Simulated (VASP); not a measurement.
Computed with PBE GGA, VASP's PBE PAW potentials (set 64) (plane waves; VASP).

VASP input:

INCAR:
```
SYSTEM = Ga31As31Si
PREC = Normal
ENCUT = 400
EDIFF = 1E-6
NELM = 100
ALGO = Fast
LREAL = Auto
LASPH = .TRUE.
ISMEAR = 0
SIGMA = 0.05
GGA = PE
LMAXMIX = 4
LWAVE = .FALSE.
LCHARG = .FALSE.
NELMIN = 4
ISYM = 0
NELECT = 253.0
ISPIN = 2
NUPDOWN = 1
MAGMOM = 63*0.0159
LORBIT = 11
LHYPERFINE = .TRUE.
```

**POSCAR**
```
Ga31As31Si
23.0444210
  0.4999999966   0.0000000000   0.0000000000
  0.0000000000   0.4999999966   0.0000000000
  0.0000000000   0.0000000000   0.4999999966
Ga As Si
31 31 1
Cart
  0.2484732588   0.0005705967   0.0005675078
  0.3750887744   0.1249169519   0.4984414814
  0.3748791810   0.4985536771   0.1248845684
  0.0004846680   0.4994966542   0.4994982558
  0.1252814857   0.1244019988   0.0002707050
  0.2502732370   0.2496567579   0.4992558838
  0.3755208346   0.3746348663   0.0003107177
  0.1254361901   0.0005100623   0.1246126277
  0.2483384190   0.1221819340   0.1215737796
  0.3778454053   0.2516829460   0.1215504776
  0.2503758414   0.4994734587   0.2493986667
  0.3790298280   0.1209791130   0.2526381425
  0.3755927952   0.0001863613   0.3745714547
  0.4994553982   0.2515069760   0.0005634176
  0.1244293453   0.3755379369   0.0007618870
  0.0014425815   0.1250923482   0.1248943854
  0.1256690565   0.2502257417   0.1267824527
  0.2497543584   0.3743514533   0.1268339009
  0.4994926596   0.0005715475   0.2514532263
  0.1257217885   0.1269670456   0.2501792767
  0.3731030143   0.3743626576   0.2501848253
  0.1244310817   0.0007465633   0.3754318007
  0.2497274355   0.1268802171   0.3744216892
  0.3730708359   0.2503187316   0.3744204120
  0.4994762950   0.3745503356   0.1246117885
  0.0004800134   0.2495824234   0.2493389663
  0.1242850859   0.3756353617   0.2520714677
  0.4998008338   0.1244694120   0.3745633326
  0.1243101224   0.2521848394   0.3754986551
  0.2477804936   0.3757283613   0.3755510454
  0.4992651801   0.3755353142   0.3754836438
  0.3143929050   0.0620824488   0.0618579806
  0.4379302009   0.1855931309   0.0619007932
  0.4379921229   0.0619612301   0.1855369407
  0.0629166703   0.0621748207   0.0621684960
  0.1879642431   0.1882581914   0.0628016241
  0.3116895927   0.3119380770   0.0628670091
  0.4377960757   0.4370558326   0.0621595783
  0.1883216055   0.0633881389   0.1880336874
  0.4365841688   0.3116910270   0.1880504521
  0.3117072124   0.0629794085   0.3119446644
  0.4369765390   0.1882820885   0.3119511845
  0.4379235838   0.0620908490   0.4369231150
  0.0630277477   0.3123881759   0.0633950187
  0.1876295369   0.4369645738   0.0633765141
  0.0628550619   0.1874750089   0.1873964457
  0.1887316956   0.3112575245   0.1911624121
  0.3124922419   0.4371602013   0.1874261577
  0.0631393047   0.0633902752   0.3121815875
  0.1887774910   0.1912214383   0.3112250994
  0.3088572784   0.3113559236   0.3112832734
  0.4367387008   0.4369202182   0.3122140870
  0.1876384210   0.0633192896   0.4369001747
  0.3125090719   0.1875116700   0.4371717244
  0.4366596320   0.3123493825   0.4369050302
  0.0622724389   0.4377104719   0.1878857140
  0.0615095010   0.3127901498   0.3126983010
  0.1871100219   0.4384595335   0.3126885255
  0.0622904192   0.1879671850   0.4376735805
  0.1870863478   0.3129345502   0.4381652113
  0.3120991828   0.4376698867   0.4376726957
  0.0627387188   0.4372657299   0.4372679827
  0.2522746572   0.2478508189   0.2477548934
```

File KPOINTS:
```
Automatic mesh
0
G
  1 1 1
```

POTCAR, in this order: Ga As Si (PBE.64 set). Program: vasp_gam. Read from the step before: WAVECAR.

The resulting files:

File OSZICAR:
```
       N       E                     dE             d eps       ncg     rms          rms(c)
DAV:   1    -0.251748003305E+03   -0.25175E+03   -0.74513E-06   760   0.515E-03    0.204E-03
RMM:   2    -0.251748003057E+03    0.24776E-06   -0.10742E-06   412   0.180E-03    0.876E-04
RMM:   3    -0.251748003011E+03    0.45675E-07   -0.40903E-07   391   0.889E-04    0.388E-04
RMM:   4    -0.251748003021E+03   -0.98535E-08   -0.62923E-08   161   0.450E-04
   1 F= -.25174800E+03 E0= -.25174798E+03  d E =-.483298E-04  mag=     1.0000
```

**OUTCAR**
```
------------------------ aborting loop because EDIFF is reached ----------------------------------------
  FORCE on cell =-STRESS in cart. coord.  units (eV):
  Direction    XX          YY          ZZ          XY          YZ          ZX
  --------------------------------------------------------------------------------------
  Total       21.8874800     21.8643887     21.9404971      0.1572764     -0.2536592      0.2448350
  in kB       22.9244507     22.9002654     22.9799797      0.1647277     -0.2656769      0.2564347
  external PRESSURE =      22.9348986 kB  Pullay stress =       0.0000000 kB
  volume of cell :     1529.70
      direct lattice vectors                 reciprocal lattice vectors
    11.522210422  0.000000000  0.000000000     0.086788903  0.000000000  0.000000000
     0.000000000 11.522210422  0.000000000     0.000000000  0.086788903  0.000000000
     0.000000000  0.000000000 11.522210422     0.000000000  0.000000000  0.086788903
 POSITION                                       TOTAL-FORCE (eV/Angst)
 -----------------------------------------------------------------------------------
      5.72592      0.01315      0.01308         0.006666     -0.015279     -0.014520
      8.64370      2.87864     11.48630         0.006797     -0.004086     -0.016673
      8.63887     11.48888      2.87789         0.002754     -0.009746     -0.010485
      0.01117     11.51061     11.51065        -0.004315      0.002525      0.006821
      2.88704      2.86677      0.00624        -0.009172      0.014336     -0.008157
      5.76740      5.75320     11.50506        -0.002413      0.008610     -0.006867
      8.65366      8.63324      0.00716        -0.011653      0.008790     -0.005266
      2.89060      0.01175      2.87163        -0.008611     -0.008721      0.005790
      5.72282      2.81561      2.80160        -0.018261     -0.018130     -0.014471
      8.70723      5.79989      2.80106         0.022478      0.016225     -0.009567
      5.76977     11.51008      5.74725        -0.004482      0.006196     -0.004150
      8.73452      2.78789      5.82190         0.004479     -0.010834      0.006090
      8.65532      0.00429      8.63178        -0.015273      0.000908      0.009537
     11.50966      5.79583      0.01298         0.002866      0.002800     -0.005117
      2.86740      8.65405      0.01756        -0.001509      0.006759      0.005318
      0.03324      2.88268      2.87812         0.005048     -0.004384     -0.006704
      2.89597      5.76631      2.92163        -0.005400      0.002010     -0.003937
      5.75544      8.62671      2.92281        -0.000505      0.003202     -0.007104
     11.51052      0.01317      5.79459         0.003928      0.000108     -0.009253
      2.89719      2.92588      5.76524        -0.003013     -0.009431     -0.007967
      8.59794      8.62697      5.76536         0.005899      0.006246     -0.001034
      2.86744      0.01720      8.65161        -0.005812      0.005163      0.009476
      5.75482      2.92388      8.62833         0.002528      0.009432      0.001235
      8.59720      5.76845      8.62830         0.003296     -0.012590     -0.002128
     11.51014      8.63130      2.87161         0.005719      0.013252      0.007741
      0.01106      5.75148      5.74587        -0.000256      0.000610      0.000036
      2.86408      8.65630      5.80884         0.014898     -0.018024     -0.009281
     11.51762      2.86833      8.63160        -0.000705      0.012348      0.011306
      2.86465      5.81145      8.65315         0.005943     -0.013877     -0.013353
      5.70996      8.65844      8.65436         0.017959     -0.000813     -0.019325
     11.50528      8.65399      8.65280        -0.003726      0.002926      0.004451
      7.24500      1.43065      1.42548        -0.015566      0.004163      0.013440
     10.09185      4.27689      1.42647        -0.004173      0.018692      0.007195
     10.09327      1.42786      4.27559         0.003461     -0.000581      0.006802
      1.44988      1.43278      1.43264        -0.020765      0.001577      0.007969
      4.33153      4.33830      1.44723         0.006894     -0.010153      0.010940
      7.18271      7.18843      1.44873        -0.001934     -0.003027      0.011332
     10.08876     10.07170      1.43243        -0.003272      0.020270      0.009112
      4.33976      1.46074      4.33313         0.001856     -0.002256      0.006336
     10.06083      7.18274      4.33351         0.005746     -0.001646      0.002520
      7.18311      1.45132      7.18858         0.006313      0.002516     -0.003712
     10.06987      4.33885      7.18873        -0.000752      0.000480     -0.006719
     10.09170      1.43085     10.06864        -0.011868      0.013731      0.020982
      1.45244      7.19880      1.46090        -0.006542     -0.011250     -0.007648
      4.32381     10.06960      1.46048         0.004990      0.006592     -0.004612
      1.44846      4.32025      4.31844        -0.012655     -0.000895     -0.000550
      4.34921      7.17275      4.40523        -0.004032      0.004765     -0.004114
      7.20120     10.07410      4.31913         0.009290      0.012261     -0.003051
      1.45501      1.46079      7.19404        -0.001193     -0.004316      0.004034
      4.35027      4.40659      7.17200         0.002558     -0.003546      0.005847
      7.11744      7.17502      7.17334        -0.002621      0.000302      0.000676
     10.06439     10.06857      7.19479         0.002415     -0.003742      0.001127
      4.32402      1.45916     10.06811         0.000279     -0.009037      0.004018
      7.20159      4.32110     10.07437         0.008733     -0.014865      0.010576
     10.06257      7.19791     10.06822         0.011539     -0.002466      0.010141
      1.43503     10.08678      4.32972         0.008926     -0.006492     -0.001001
      1.41745      7.20807      7.20595         0.003578      0.008961      0.000239
      4.31184     10.10405      7.20573         0.003230     -0.009543      0.003220
      1.43545      4.33159     10.08593         0.015078     -0.004654     -0.008099
      4.31130      7.21140     10.09726        -0.003035     -0.007272      0.012229
      7.19214     10.08585     10.08591        -0.012350     -0.000850     -0.003621
      1.44578     10.07654     10.07659        -0.005394      0.005437     -0.002757
      5.81352      5.71158      5.70937        -0.004889      0.000312      0.004707
 -----------------------------------------------------------------------------------
    total drift:                               -0.021961      0.001634     -0.003563
  FREE ENERGIE OF THE ION-ELECTRON SYSTEM (eV)
  ---------------------------------------------------
  free  energy   TOTEN  =      -251.7480030211 eV

  energy  without entropy=     -251.7479546912  energy(sigma->0) =     -251.74797886

 total charge

# of ion       s       p       d       tot
------------------------------------------
    1        1.086   1.110   0.122   2.318
    2        1.098   1.137   0.126   2.362
    3        1.099   1.136   0.126   2.361
    4        1.091   1.127   0.124   2.343
    5        1.087   1.120   0.123   2.329
    6        1.095   1.135   0.125   2.356
    7        1.087   1.120   0.122   2.329
    8        1.088   1.117   0.122   2.326
    9        1.133   0.984   0.094   2.211
   10        1.133   0.985   0.094   2.212
   11        1.095   1.134   0.125   2.355
   12        1.132   0.994   0.096   2.221
   13        1.087   1.119   0.122   2.328
   14        1.086   1.110   0.122   2.318
   15        1.091   1.131   0.125   2.348
   16        1.099   1.136   0.126   2.362
   17        1.099   1.119   0.122   2.340
   18        1.099   1.119   0.122   2.340
   19        1.086   1.112   0.122   2.320
   20        1.098   1.120   0.122   2.340
   21        1.098   1.119   0.122   2.340
...
```
(Selected blocks of OUTCAR.)

The cell is charged, with a uniform compensating background.  The supercell is sampled at Γ alone, which is coarse: total energies, pressure and levels can be off, energies of defects by several tenths of an eV.

The cell is a supercell with a defect, built from GaAs (zinc blende): Si_Ga-vac_As, charge -1.
